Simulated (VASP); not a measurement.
# Au in VASP: electric field gradients with PBE

Aim: the electric field gradients of Au with PBE.

Everything below comes from runs of VASP 6.6.1. Logs are shortened: lines on timing, memory, paths and dates and some standing lists are left out, and cuts for length are marked.

### 1 The cell of the first run

The cell holds a slab with vacuum, 5 atoms: a = 2.878 Å, b = 2.878 Å, c = 22.140 Å, α = 90.00°, β = 90.00°, γ = 90.00°.

### 2 Electric field gradients, PBE

INCAR reads:

```
PREC = Accurate
ENCUT = 520
EDIFF = 1E-8
ISMEAR = -1
SIGMA = 0.05
LREAL = False
LASPH = True
NELM = 100
ALGO = Normal
ISIF = 2
LWAVE = False
LCHARG = False
GGA = PE
LEFG = True
NBANDS = 36
```

KPOINTS reads:

```
Automatic mesh
0
Gamma
  16 16 1
```

POSCAR reads:

```
Au
1.0
    2.8779245994      0.0000000000      0.0000000000
    0.0000000000      2.8779245994      0.0000000000
    0.0000000000      0.0000000000     22.1400000000
Au
5
Direct
    0.0000000000      0.0000000000      0.6880973626
    0.5000000000      0.5000000000      0.5919150860
    0.0000000000      0.0000000000      0.5000000000
    0.5000000000      0.5000000000      0.4080849140
    0.0000000000      0.0000000000      0.3119026374
```

Potentials or basis: VASP PAW PBE potentials, release 64 (Au).

Launch:

```
cat potpaw_PBE.64/Au/POTCAR > POTCAR
mpirun -np 1 vasp_std > vasp.out
```

OUTCAR:

```text
PREC = Accurate
   ENCUT = 520
   EDIFF = 1E-8
   ISMEAR = -1
   LREAL = False
   LASPH = True
   NELM = 100
   ISIF = 2
   GGA = PE

 ion  position               nearest neighbor table
   1  0.000  0.000  0.688-   2 2.95   2 2.95   2 2.95   2 2.95
   2  0.500  0.500  0.592-   3 2.88   3 2.88   3 2.88   3 2.88   1 2.95   1 2.95   1 2.95   1 2.95

   3  0.000  0.000  0.500-   2 2.88   4 2.88   2 2.88   4 2.88   2 2.88   4 2.88   2 2.88   4 2.88

   4  0.500  0.500  0.408-   3 2.88   3 2.88   3 2.88   3 2.88   5 2.95   5 2.95   5 2.95   5 2.95

   5  0.000  0.000  0.312-   4 2.95   4 2.95   4 2.95   4 2.95

  LATTYP: Found a simple tetragonal cell.
 ALAT       =     2.8779245994
 C/A-ratio  =     7.6930438013

  Lattice vectors:

 A1 = (   2.8779245994,   0.0000000000,   0.0000000000)
 A2 = (   0.0000000000,   2.8779245994,   0.0000000000)
 A3 = (   0.0000000000,   0.0000000000,  22.1400000000)

Analysis of symmetry for initial positions (statically):
=====================================================================
 Subroutine PRICEL returns:
 Original cell was already a primitive cell.

 Routine SETGRP: Setting up the symmetry group for a
 simple tetragonal supercell.

 Subroutine GETGRP returns: Found 16 space group operations
 (whereof 16 operations were pure point group operations)
 out of a pool of 16 trial point group operations.

The static configuration has the point symmetry D_4h.

Analysis of symmetry for dynamics (positions and initial velocities):
=====================================================================
 Subroutine PRICEL returns:
 Original cell was already a primitive cell.

 Routine SETGRP: Setting up the symmetry group for a
 simple tetragonal supercell.

 Subroutine GETGRP returns: Found 16 space group operations
 (whereof 16 operations were pure point group operations)
 out of a pool of 16 trial point group operations.

The dynamic configuration has the point symmetry D_4h.

 Subroutine INISYM returns: Found 16 space group operations
 (whereof 16 operations are pure point group operations),
 and found     1 'primitive' translations

----------------------------------------------------------------------------------------

                                     Primitive cell

  volume of cell :     183.3734

  direct lattice vectors                    reciprocal lattice vectors
     2.877924599  0.000000000  0.000000000     0.347472620  0.000000000  0.000000000
     0.000000000  2.877924599  0.000000000     0.000000000  0.347472620  0.000000000
     0.000000000  0.000000000 22.140000000     0.000000000  0.000000000  0.045167118

  length of vectors
     2.877924599  2.877924599 22.140000000     0.347472620  0.347472620  0.045167118

  position of ions in fractional coordinates (direct lattice)
     0.000000000  0.000000000  0.688097363
     0.500000000  0.500000000  0.591915086
     0.000000000  0.000000000  0.500000000
     0.500000000  0.500000000  0.408084914
     0.000000000  0.000000000  0.311902637

  ion indices of the primitive-cell ions
   primitive index   ion index
                 1           1
                 2           2
                 3           3
                 4           4
                 5           5

----------------------------------------------------------------------------------------

 KPOINTS: Automatic mesh

Automatic generation of k-mesh.
 Grid dimensions read from file:
 generate k-points for:   16   16    1

 Generating k-lattice:

  Cartesian coordinates                     Fractional coordinates (reciprocal lattice)
     0.021717039  0.000000000  0.000000000     0.062500000  0.000000000  0.000000000
     0.000000000  0.021717039  0.000000000     0.000000000  0.062500000  0.000000000
     0.000000000  0.000000000  0.045167118     0.000000000  0.000000000  1.000000000

  Length of vectors
     0.021717039  0.021717039  0.045167118

  Shift w.r.t. Gamma in fractional coordinates (k-lattice)
     0.000000000  0.000000000  0.000000000

 Subroutine IBZKPT returns following result:
 ===========================================

 Found     45 irreducible k-points:

 Following reciprocal coordinates:
            Coordinates               Weight
  0.000000  0.000000  0.000000      1.000000
  0.062500  0.000000  0.000000      4.000000
  0.125000  0.000000  0.000000      4.000000
  0.187500  0.000000  0.000000      4.000000
  0.250000  0.000000  0.000000      4.000000
  0.312500  0.000000  0.000000      4.000000
[... 16 lines left out ...]
  0.437500  0.125000  0.000000      8.000000
  0.500000  0.125000  0.000000      4.000000
 [... further k-points ...]
   k-points           NKPTS =     45   k-points in BZ     NKDIM =     45   number of bands    NBANDS=     36
   number of dos      NEDOS =    301   number of ions     NIONS =      5
   total plane-waves  NPLWV =  96768
   dimension x,y,z NGX =    24 NGY =   24 NGZ =  168
   dimension x,y,z NGXF=    48 NGYF=   48 NGZF=  336
   ions per type =               5
   NGX,Y,Z   is equivalent  to a cutoff of  13.86, 13.86, 12.61 a.u.
   NGXF,Y,Z  is equivalent  to a cutoff of  27.73, 27.73, 25.23 a.u.
 SYSTEM =  unknown system
   PREC   = accura    normal or accurate (medium, high low for compatibility)
   ISTART =      0    job   : 0-new  1-cont  2-samecut
   ICHARG =      2    charge: 1-file 2-atom 10-const
   ISPIN  =      1    spin polarized calculation?
   LNONCOLLINEAR =      F non collinear calculations
   LSORBIT =      F    spin-orbit coupling
   LASPH  =      T    aspherical Exc in radial PAW
   ENCUT  =  520.0 eV  38.22 Ry    6.18 a.u.   5.35  5.35 41.17*2*pi/ulx,y,z
   NELM   =    100;   NELMIN=  2; NELMDL= -5     # of ELM steps
   EDIFF  = 0.1E-07   stopping-criterion for ELM
   LREAL  =      F    real-space projection
   EDIFFG = 0.1E-06   stopping-criterion for IOM
   NSW    =      0    number of steps for IOM
   IBRION =     -1    ionic relax: 0-MD 1-quasi-New 2-CG
   NFREE  =      0    steps in history (QN), initial steepest desc. (CG)
   ISIF   =      2    stress and relaxation
   ISYM   =      2    0-nonsym 1-usesym 2-fastsym
   POTIM  = 0.5000    time-step for ionic-motion
   TEBEG  =    0.0;   TEEND  =   0.0 temperature during run
   PSTRESS=    0.0 pullay stress
   NELECT =      55.0000    total number of electrons
   NUPDOWN=      -1.0000    fix difference up-down
   EMIN   =  10.00;   EMAX   =-10.00  energy-range for DOS
   EFERMI =   0.00;   METHOD = LEGACY
   ISMEAR =    -1;   SIGMA  =   0.05  broadening in eV -4-tet -1-fermi 0-gaus
   EFERMI_NEDOS =   21; number of points for ismear=-14 and -15
   IALGO  =     38    algorithm
   IMIX   =      4    mixing-type and parameters
     AMIX     =   0.40;   BMIX     =  1.00
     AMIX_MAG =   1.60;   BMIX_MAG =  1.00
  volume/ion in A,a.u.               =      36.67       247.49
  Fermi-wavevector in a.u.,A,eV,Ry     =   1.095848  2.070852 16.338998  1.200882
  Thomas-Fermi vector in A             =   2.232179
   LORBIT       =      0    0 simple, 1 ext, 2 COOP (PROOUT), +10 PAW based schemes
   GGA     = PE    functional components
   LHFCALC =     F    Hartree Fock is set to
   AEXX    =    0.0000 exact exchange contribution
   IVDW    =     0    specifies the selected vdW correction
   LEPSILON=     F    determine dielectric tensor
   LRPA    =     F    only Hartree local field effects (RPA)
 non-spin polarized calculation
  energy-cutoff  :      520.00
  volume of cell :      183.37
 maximum number of plane-waves:      4989
 NGX is ok and might be reduce to    24
   NGX = 11   NGY = 11   NGZ = 83

 number of electron      55.0000015 magnetization

 Free energy of the ion-electron system (eV)
  ---------------------------------------------------
  ext. energy  EPLUGINS =         0.00000000
  ---------------------------------------------------
  free energy    TOTEN  =       -15.18574040 eV

  energy without entropy =      -15.17287636  energy(sigma->0) =      -15.17930838

 E-fermi :   1.5994     XC(G=0):  -6.7167

 val. band max:        1.5886084006   @ k =   0.3750   0.1875   0.0000
 cond. band min:       1.6574450744   @ k =   0.5000   0.0625   0.0000
 fundamental gap:      0.0688366738
 Fermi energy:         1.5994434183

 k-point     1 :       0.0000    0.0000    0.0000
  band No.  band energies     occupation
      1      -7.7778      2.00000
      2      -6.5078      2.00000
      3      -5.4403      2.00000
      4      -4.9528      2.00000
      5      -4.8988      2.00000
      6      -4.6819      2.00000
[... 28 lines left out ...]
     35       9.8636      0.00000
     36       9.9366      0.00000

 k-point     2 :       0.0625    0.0000    0.0000
  band No.  band energies     occupation
      1      -7.6894      2.00000
      2      -6.4298      2.00000
      3      -5.3734      2.00000
      4      -4.9035      2.00000
      5      -4.8330      2.00000
      6      -4.6145      2.00000
[... 28 lines left out ...]
     35       9.8786      0.00000
     36       9.9172      0.00000

 k-point     3 :       0.1250    0.0000    0.0000
  band No.  band energies     occupation
      1      -7.4315      2.00000
      2      -6.2138      2.00000
      3      -5.2140      2.00000
      4      -4.7364      2.00000
      5      -4.6673      2.00000
      6      -4.4767      2.00000
[... 28 lines left out ...]
     35       9.5744      0.00000
     36      10.0433      0.00000
[... 742 lines left out ...]
 k-point    23 :       0.4375    0.1250    0.0000
  band No.  band energies     occupation
      1      -5.1644      2.00000
      2      -5.1165      2.00000
      3      -4.4916      2.00000
      4      -4.2432      2.00000
      5      -3.6306      2.00000
      6      -3.5664      2.00000
[... 28 lines left out ...]
     35       9.0351      0.00000
     36       9.0470      0.00000

 k-point    24 :       0.5000    0.1250    0.0000
  band No.  band energies     occupation
      1      -5.1420      2.00000
      2      -5.1241      2.00000
      3      -4.4178      2.00000
      4      -4.2871      2.00000
      5      -3.6004      2.00000
      6      -3.4599      2.00000
[... 28 lines left out ...]
     35       8.1903      0.00000
     36       9.7659      0.00000

 [... further k-points ...]

------------------------ aborting loop because EDIFF is reached ----------------------------------------

  FORCE on cell =-STRESS in cart. coord.  units (eV):
  Direction    XX          YY          ZZ          XY          YZ          ZX
  --------------------------------------------------------------------------------------
  -------------------------------------------------------------------------------------
  Total        0.5362268      0.5362268      2.0558264      0.0000000      0.0000000      0.0000000
  in kB        4.6851405      4.6851405     17.9622432      0.0000000      0.0000000      0.0000000
  external PRESSURE =       9.1108414 kB  Pullay stress =       0.0000000 kB

 VOLUME and BASIS-vectors are now :
 -----------------------------------------------------------------------------
  energy-cutoff  :      520.00
  volume of cell :      183.37
      direct lattice vectors                 reciprocal lattice vectors
     2.877924599  0.000000000  0.000000000     0.347472620  0.000000000  0.000000000
     0.000000000  2.877924599  0.000000000     0.000000000  0.347472620  0.000000000
     0.000000000  0.000000000 22.140000000     0.000000000  0.000000000  0.045167118

 POSITION                                       TOTAL-FORCE (eV/Angst)
 -----------------------------------------------------------------------------------
      0.00000      0.00000     15.23448         0.000000     -0.000000     -0.001803
      1.43896      1.43896     13.10500        -0.000000      0.000000      0.524444
      0.00000      0.00000     11.07000        -0.000000      0.000000      0.000000
      1.43896      1.43896      9.03500        -0.000000      0.000000     -0.524444
      0.00000      0.00000      6.90552         0.000000     -0.000000      0.001803
 -----------------------------------------------------------------------------------
    total drift:                                0.000000      0.000000      0.000000

  FREE ENERGIE OF THE ION-ELECTRON SYSTEM (eV)
  ---------------------------------------------------
  free  energy   TOTEN  =       -15.1857403985 eV

  energy  without entropy=      -15.1728763608  energy(sigma->0) =      -15.17930838

 Electric field gradients (V/A^2)
---------------------------------------------------------------------
 ion       V_xx      V_yy      V_zz      V_xy      V_xz      V_yz
---------------------------------------------------------------------
   1     -72.411   -72.411   144.821    -0.000    -0.000     0.000
   2       5.886     5.886   -11.772     0.000    -0.000     0.000
   3      -1.256    -1.256     2.512    -0.000     0.000     0.000
   4       5.886     5.886   -11.772     0.000    -0.000     0.000
   5     -72.411   -72.411   144.821    -0.000    -0.000    -0.000
---------------------------------------------------------------------

 Electric field gradients after diagonalization (V/A^2)
 (convention: |V_zz| > |V_xx| > |V_yy|)
----------------------------------------------------------------------
 ion       V_xx      V_yy      V_zz     asymmetry (V_yy - V_xx)/ V_zz
----------------------------------------------------------------------
   1     -72.411   -72.411   144.821       0.000
   2       5.886     5.886   -11.772       0.000
   3      -1.256    -1.256     2.512       0.000
   4       5.886     5.886   -11.772       0.000
   5     -72.411   -72.411   144.821       0.000
----------------------------------------------------------------------

           NMR quadrupolar parameters

 Cq : quadrupolar parameter    Cq=e*Q*V_zz/h
 eta: asymmetry parameters     (V_yy - V_xx)/ V_zz
 Q  : nuclear electric quadrupole moment in mb (millibarn)
----------------------------------------------------------------------
 ion       Cq(MHz)       eta       Q (mb)
----------------------------------------------------------------------
   1       0.350       0.000       1.000
   2      -0.028       0.000       1.000
   3       0.006       0.000       1.000
   4      -0.028       0.000       1.000
   5       0.350       0.000       1.000
----------------------------------------------------------------------
```

It took 8.8 min on 1 thread of AMD EPYC 7R43 (Zen 3), shared host; peak memory 0.41 GiB.

What came out:

```yaml
Free_energy: -15.1857 eV
Largest_force: 0.524 eV/Å
Band_gap_on_the_k_mesh: zero (an odd number of electrons rules out a gap without spin polarisation)
Largest_electric_field_gradient_by_atom: Au +144.8, -11.8, +2.5 (each value once) V/Å²
```

Forces on the atoms (eV/Å):
```
Au   0.000  0.000 -0.002
Au   0.000  0.000  0.524
Au   0.000  0.000  0.000
Au   0.000  0.000 -0.524
Au   0.000  0.000  0.002
```

Electric field gradients, principal values (V/Å²):
| atom | least | middle | greatest (by size) |
| --- | --- | --- | --- |
| 1 Au | -72.411 | -72.411 | 144.821 |
| 2 Au | 5.886 | 5.886 | -11.772 |
| 3 Au | -1.256 | -1.256 | 2.512 |
| 4 Au | 5.886 | 5.886 | -11.772 |
| 5 Au | -72.411 | -72.411 | 144.821 |

Caveat: there is no dipole correction, which matters where the two faces differ; without QUAD_EFG the Cq values of the log hold for a quadrupole moment of 1 mb, not for the nuclei; spin-orbit coupling is left out, which moves the levels of the heavy elements.

The gap in the log of VASP goes by the Fermi energy; the results here count the filled bands.